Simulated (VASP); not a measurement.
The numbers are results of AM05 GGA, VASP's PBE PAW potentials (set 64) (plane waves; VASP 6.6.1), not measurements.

VASP ran on this input.

INCAR:
```
# general
SYSTEM   =  Dy
PREC     =  Accurate
ENCUT    =  520   # plane-wave cut-off (eV)
LREAL    =  .FALSE.
LASPH    =  .TRUE.
ICHARG   =  11   # fixed density

# electronic loop
EDIFF    =  1E-7
NELM     =  100
ALGO     =  Normal   # blocked Davidson
LMAXMIX  =  6   # l cut-off of mixed one-centre charges

# smearing
ISMEAR   =  0   # Gaussian
SIGMA    =  0.05   # width (eV)

# functional
GGA      =  AM   # AM05

# output
LWAVE    =  .FALSE.
LCHARG   =  .FALSE.
LORBIT   =  11
```

File POSCAR:
```
Dy
1
    1.7871424770    -3.0954213736     0.0000000000
    1.7871424770     3.0954213736     0.0000000000
    0.0000000000     0.0000000000     5.5109410543
Dy
2
Direct
  0.3333330000   0.6666670000   0.2500000000
  0.6666670000   0.3333330000   0.7500000000
```

KPOINTS:
```
k-points along high-symmetry lines
10
Line-mode
Reciprocal
  0.000000   0.000000   0.000000 ! GAMMA
  0.000000   0.500000   0.000000 ! M

  0.000000   0.500000   0.000000 ! M
 -0.333333   0.666667   0.000000 ! K

 -0.333333   0.666667   0.000000 ! K
  0.000000   0.000000   0.000000 ! GAMMA

  0.000000   0.000000   0.000000 ! GAMMA
  0.000000   0.000000   0.500000 ! A

  0.000000   0.000000   0.500000 ! A
  0.000000   0.500000   0.500000 ! L

  0.000000   0.500000   0.500000 ! L
 -0.333333   0.666667   0.500000 ! H

 -0.333333   0.666667   0.500000 ! H
  0.000000   0.000000   0.500000 ! A

  0.000000   0.500000   0.500000 ! L
  0.000000   0.500000   0.000000 ! M

 -0.333333   0.666667   0.500000 ! H
 -0.333333   0.666667   0.000000 ! K
```

POTCAR, in this order: Dy_3 (PBE.64 set). Program: vasp_std. Read from the step before: CHGCAR.

The resulting files:

OSZICAR:
```
       N       E                     dE             d eps       ncg     rms          rms(c)
DAV:   1     0.511594479979E+02    0.51159E+02   -0.88626E+03  2340   0.125E+03
DAV:   2    -0.614280394306E+01   -0.57302E+02   -0.56132E+02  2345   0.316E+02
DAV:   3    -0.966841744033E+01   -0.35256E+01   -0.32772E+01  3237   0.420E+01
DAV:   4    -0.979512674984E+01   -0.12671E+00   -0.12264E+00  3051   0.880E+00
DAV:   5    -0.979935980090E+01   -0.42331E-02   -0.42241E-02  3279   0.110E+00
DAV:   6    -0.979949011905E+01   -0.13032E-03   -0.13028E-03  3317   0.163E-01
DAV:   7    -0.979949167929E+01   -0.15602E-05   -0.15599E-05  3299   0.167E-02
DAV:   8    -0.979949171268E+01   -0.33383E-07   -0.33671E-07  2899   0.217E-03
   1 F= -.97994917E+01 E0= -.97958014E+01  d E =-.738065E-02
```

### OUTCAR
```
 val. band max:        3.2759984469   @ k =  -0.0370   0.5185   0.5000

 cond. band min:       3.2895192788   @ k =   0.0000   0.5000   0.0000



 k-point     1 :       0.0000    0.0000    0.0000
  band No.  band energies     occupation
      1     -20.4218      2.00000
      2     -19.7732      2.00000
      3     -19.7732      2.00000
      4     -19.6395      2.00000
      5     -19.6395      2.00000
      6     -19.5741      2.00000
      7      -1.9868      2.00000
      8       0.9930      2.00000
      9       4.7208      0.00000
     10       5.0174      0.00000
     11       5.0175      0.00000
     12       5.5639      0.00000
     13       5.7929      0.00000

 k-point     2 :       0.0000    0.0556    0.0000
  band No.  band energies     occupation
      1     -20.4143      2.00000
      2     -19.7880      2.00000
      3     -19.7785      2.00000
      4     -19.6554      2.00000
      5     -19.6412      2.00000
      6     -19.5780      2.00000
      7      -1.9101      2.00000
      8       1.0664      2.00000
      9       4.6126      0.00000
     10       4.8036      0.00000
     11       5.0899      0.00000
     12       5.6929      0.00000
     13       5.7360      0.00000

 k-point     3 :       0.0000    0.1111    0.0000
  band No.  band energies     occupation
      1     -20.3921      2.00000
      2     -19.8306      2.00000
      3     -19.7934      2.00000
      4     -19.7007      2.00000
      5     -19.6462      2.00000
      6     -19.5896      2.00000
      7      -1.6851      2.00000
      8       1.2762      2.00000
      9       4.3148      0.00000
     10       4.4080      0.00000
     11       5.3060      0.00000
     12       5.4599      0.00000
     13       5.8746      0.00000

 k-point     4 :       0.0000    0.1667    0.0000
  band No.  band energies     occupation
      1     -20.3565      2.00000
      2     -19.8960      2.00000
      3     -19.8155      2.00000
      4     -19.7683      2.00000
...
```

The 4f electrons are frozen in the core of the lanthanide potential, so 4f levels and their magnetism are missing. Dy is a metal here: the "val. band max" and "cond. band min" lines give states of one partly filled band just below and above the Fermi level, not the edges of a gap. The density is held fixed in this step, so its total energy and stress have no physical meaning.

The crystal is elemental Dy in the hcp structure, run without spin polarization. It was relaxed first.
